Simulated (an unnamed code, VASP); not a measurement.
# MoWS4: VASP beside the unnamed code

Aim: how closely do two programs agree when they are given the same cell, functional and k mesh? The cell is taken from a series of runs on this material, whose earlier steps may have relaxed, scaled, displaced or heated it; both programs get it as it stands.

Main program and level: unnamed code; plane waves, with VASP 6.6.1 beside it; HSE06.

## (1) The structure

The cell holds 6 atoms: 1 Mo, 4 S and 1 W. Its edges and angles: a = 3.155 Å, b = 3.155 Å, c = 42.800 Å, α = 90.0°, β = 90.0°, γ = 120.0°. Vacuum lies along c.

## (2) VASP: single point, HSE06

A single point takes one fixed geometry, so differences don't come from the geometry; what else differs is listed under the comparison.

Lines of VASP's logs that name or quote its potential files are left out.

The run reads the wave functions of an earlier VASP run, which isn't shown here.

INCAR

```
SYSTEM = MoWS4
PREC = Accurate
ENCUT = 400
EDIFF = 1E-06
NELM = 100
ISMEAR = 0
SIGMA = 0.01
LREAL = .FALSE.
ALGO = Normal
LHFCALC = .TRUE.
AEXX = 0.25
GGA = PE
HFSCREEN = 0.208
LASPH = .TRUE.
NBANDS = 28
PRECFOCK = Fast
LORBIT = 11
LWAVE = .FALSE.
LCHARG = .FALSE.
KPAR = 8
NCORE = 2
ISIF = 2
LDIPOL = .TRUE.
IDIPOL = 3
DIPOL = 0.5 0.5 0.5
LVHAR = .TRUE.
```

POSCAR

```
MoWS4
1.0
    3.1545418407      0.0000000000      0.0000000000
   -1.5772709203      2.7319133713      0.0000000000
    0.0000000000      0.0000000000     42.8000000000
Mo S W
1 4 1
Direct
    0.3333333333      0.6666666667      0.4223355719
    0.6666666667      0.3333333333      0.4589079125
    0.6666666667      0.3333333333      0.3857211132
    0.6666666667      0.3333333333      0.6142788868
    0.6666666667      0.3333333333      0.5405943044
    0.0000000000      0.0000000000      0.5774157734
```

KPOINTS

```
Automatic mesh
0
Gamma
9 9 1
0 0 0
```

The projector-augmented-wave data sets are Mo_sv, S and W (PBE family, release 64).

Launch:

```console
mpirun -np 16 vasp_std
```

Numbers of over 12 decimals in the logs are rounded to 6 here.

Output:

```text
[banner, memory and clock lines left out]
running   16 mpi-ranks, on    1 nodes
 distrk:  each k-point on    2 cores,    8 groups
 distr:  one band on    2 cores,    1 groups

 POSCAR found type information on POSCAR MoS W
 POSCAR found :  3 types and       6 ions
 LDA part: xc-table for (Slater+PW92), standard interpolation
 found WAVECAR, reading the header
 POSCAR, INCAR and KPOINTS ok, starting setup
 FFT: planning ... GRIDC
 FFT: planning ... GRID_SOFT
 FFT: planning ... GRID
 reading WAVECAR
 the WAVECAR file was read successfully
 initial charge from wavefunction
 entering main loop
       N       E                     dE             d eps       ncg     rms          rms(c)
DAV:   1    -0.543783367547E+02   -0.54378E+02   -0.15621E+00   684   0.103E+01    0.919E+00
DAV:   2    -0.543556341422E+02    0.22703E-01   -0.12503E-01   680   0.251E+00    0.540E+00
DAV:   3    -0.543577926826E+02   -0.21585E-02   -0.21682E-02   804   0.805E-01    0.307E+00
DAV:   4    -0.543555429233E+02    0.22498E-02   -0.56668E-03   732   0.442E-01    0.182E+00
DAV:   5    -0.543556478048E+02   -0.10488E-03   -0.19124E-03   752   0.203E-01    0.108E+00
DAV:   6    -0.543555581460E+02    0.89659E-04   -0.41852E-04   732   0.137E-01    0.616E-01
DAV:   7    -0.543555701891E+02   -0.12043E-04   -0.63130E-05   864   0.437E-02    0.354E-01
DAV:   8    -0.543555701243E+02    0.64804E-07   -0.22542E-05   828   0.302E-02    0.212E-01
DAV:   9    -0.543555742023E+02   -0.40780E-05   -0.43477E-06   836   0.131E-02    0.128E-01
DAV:  10    -0.543555765715E+02   -0.23692E-05   -0.16692E-06   564   0.105E-02    0.755E-02
DAV:  11    -0.543555787953E+02   -0.22238E-05   -0.53729E-07   540   0.663E-03    0.444E-02
DAV:  12    -0.543555804114E+02   -0.16162E-05   -0.28923E-07   500   0.549E-03    0.266E-02
DAV:  13    -0.543555814823E+02   -0.10709E-05   -0.20243E-07   476   0.467E-03    0.158E-02
DAV:  14    -0.543555822095E+02   -0.72717E-06   -0.13012E-07   416   0.403E-03
   1 F= -.54355582E+02 E0= -.54355582E+02  d E =-.174943-144
```

Parts of OUTCAR (step 2):

```text
ion  position               nearest neighbor table
   1  0.333  0.667  0.422-   2 2.40   2 2.40   2 2.40   3 2.40   3 2.40   3 2.40
   2  0.667  0.333  0.459-   1 2.40   1 2.40   1 2.40
   3  0.667  0.333  0.386-   1 2.40   1 2.40   1 2.40
   4  0.667  0.333  0.614-   6 2.41   6 2.41   6 2.41
   5  0.667  0.333  0.541-   6 2.41   6 2.41   6 2.41
   6  0.000  0.000  0.577-   5 2.41   5 2.41   5 2.41   4 2.41   4 2.41   4 2.41

  LATTYP: Found a hexagonal cell.
 ALAT       =     3.1545418407
 C/A-ratio  =    13.5677388861

 Subroutine GETGRP returns: Found  6 space group operations
 (whereof  6 operations were pure point group operations)

The static configuration has the point symmetry C_3v.

 Found     12 irreducible k-points:

   k-points           NKPTS =     12   k-points in BZ     NKDIM =     81   number of bands    NBANDS=     28

   dimension x,y,z NGX =    24 NGY =   24 NGZ =  280
   dimension x,y,z NGXF=    48 NGYF=   48 NGZF=  560

   ENCUT  =  400.0 eV  29.40 Ry    5.42 a.u.   5.14  5.14 69.80*2*pi/ulx,y,z

   NELECT =      44.0000    total number of electrons

 k-points in reciprocal lattice and weights: Automatic mesh
   0.00000000  0.00000000  0.00000000       0.012
   0.11111111  0.00000000  0.00000000       0.074
   0.22222222 -0.00000000  0.00000000       0.074
   0.33333333 -0.00000000  0.00000000       0.074
   0.44444444 -0.00000000  0.00000000       0.074
   0.11111111  0.11111111  0.00000000       0.074
   0.22222222  0.11111111  0.00000000       0.148
   0.33333333  0.11111111  0.00000000       0.148
   0.44444444  0.11111111  0.00000000       0.074
   0.22222222  0.22222222  0.00000000       0.074
   0.33333333  0.22222222  0.00000000       0.148
   0.33333333  0.33333333  0.00000000       0.025

  exchange ACFDT corr.  =         0.00000000  see jH, gK, PRB 81, 115126

 dipolmoment           0.000000      0.000000     -0.001167 electrons x Angstroem

 average (electrostatic) potential at core
       1 -78.8072       2 -90.1860       3 -90.1895       4 -90.1547       5 -90.1517
       6 -43.7702

 E-fermi :  -2.3206

 k-point     1 :       0.0000    0.0000    0.0000
  band No.  band energies     occupation
    ...
     18      -4.4466      2.00000
     19      -4.3313      2.00000
     20      -4.3313      2.00000
     21      -3.0680      2.00000
     22      -2.5005      2.00000
     23       0.7648      0.00000
     24       0.7648      0.00000
     25       0.9900      0.00000
     26       0.9900      0.00000
     27       1.1219      0.00000
    ...

 k-point     2 :       0.1111    0.0000    0.0000
  band No.  band energies     occupation
    ...
     18      -4.6817      2.00000
     19      -4.3335      2.00000
     20      -3.9876      2.00000
     21      -3.1436      2.00000
     22      -2.6877      2.00000
     23       0.4604      0.00000
     24       0.5592      0.00000
     25       0.7635      0.00000
     26       0.7870      0.00000
     27       1.0081      0.00000
    ...

 k-point     3 :       0.2222   -0.0000    0.0000
  band No.  band energies     occupation
    ...
     18      -4.9910      2.00000
     19      -4.6490      2.00000
     20      -4.1908      2.00000
     21      -3.5881      2.00000
     22      -3.3704      2.00000
     23      -0.0743      0.00000
     24       0.3369      0.00000
     25       0.3857      0.00000
     26       0.6967      0.00000
     27       0.8241      0.00000
    ...

  Total       -1.5129705     -1.5129705     -2.5848406     -0.0000000      0.0000000     -0.0000000
  in kB       -6.5719471     -6.5719471    -11.2278697     -0.0000000      0.0000000     -0.0000000
  external PRESSURE =      -8.1239213 kB  Pullay stress =       0.0000000 kB

  energy-cutoff  :      400.00
  volume of cell :      368.85
      direct lattice vectors                 reciprocal lattice vectors
     3.154541841  0.000000000  0.000000000     0.317003245  0.183021909  0.000000000
    -1.577270920  2.731913371  0.000000000     0.000000000  0.366043818  0.000000000
     0.000000000  0.000000000 42.800000000     0.000000000  0.000000000  0.023364486

 POSITION                                       TOTAL-FORCE (eV/Angst)
 -----------------------------------------------------------------------------------
     -0.00000      1.82128     18.07596         0.000000      0.000000     -0.058270
      1.57727      0.91064     19.64126         0.000000     -0.000000     -0.561266
      1.57727      0.91064     16.50886         0.000000      0.000000      0.450825
      1.57727      0.91064     26.29114        -0.000000     -0.000000     -0.573932
      1.57727      0.91064     23.13744         0.000000      0.000000      0.680185
      0.00000      0.00000     24.71340         0.000000      0.000000      0.062458
 -----------------------------------------------------------------------------------
    total drift:                               -0.000001      0.000000      0.000859

  FREE ENERGIE OF THE ION-ELECTRON SYSTEM (eV)
  ---------------------------------------------------
  free  energy   TOTEN  =       -54.3555822095 eV

  energy  without entropy=      -54.3555822095  energy(sigma->0) =      -54.35558221

 vacuum level on the upper side and lower side of the slab         3.485         3.510

 total charge
# of ion       s       p       d       tot
------------------------------------------
    1        2.294   6.235   3.897  12.426
    2        1.360   2.352   0.000   3.712
    3        1.358   2.350   0.000   3.708
    4        1.354   2.367   0.000   3.721
    5        1.356   2.368   0.000   3.724
    6        0.654   0.740   4.458   5.852
--------------------------------------------------
tot          8.377  16.412   8.355  33.144

[... 3 further parts left out ...]
```

This run has no spin polarisation, so a moment on Mo and W, if there is one, isn't seen.

[end of part 1 of 2]

[Lines on the potential files, build, host, timing and source positions are cut from VASP's logs without a mark.]

[Logs are printed without paths, hosts, clocks, repeated set-up lines and the standing remarks that a program may print on its own settings, such as how far it seeks lower states.]

[Hosts, paths, dates, database ids (printed as entryN), source tags and the programs' standing remarks are cut or masked in the printed files.]

[VASP runs that did not converge can be left out without a line of their own.]
